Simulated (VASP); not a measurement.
Here is the system:

```
CELL_PARAMETERS angstrom
      3.83444     0.00000     0.00000
      0.00000     3.83444     0.00000
      0.00000     0.00000     3.83444
ATOMIC_POSITIONS crystal
  W  0.00000 0.00000 0.00000
  O  0.00000 0.00000 0.50000
  O  0.50000 0.00000 0.00000
  O  0.00000 0.50000 0.00000
```

Level of theory: PBE GGA, VASP's PBE PAW potentials (set 64) (plane waves; VASP). Run with 500 eV cut-off, Gaussian smearing of 0.050 eV, potentials W_sv O.

Unless said otherwise, spin-orbit coupling is left out, though it shifts the bands of the heavy elements here.

### Question
What does the run give for the band gap (along the path) with the smallest direct gap where there is one?

### Answer

| Property | Value |
|---|---|
| band gap (along the path) | 0.57 eV |
| smallest direct gap (along the path) | 1.63 eV |

The absolute energy has meaning only against runs of the same code, potentials and settings.

The structure comes from a computed database's WO3 entry (Pm-3m); how it stands against other phases isn't given here. It was relaxed first.
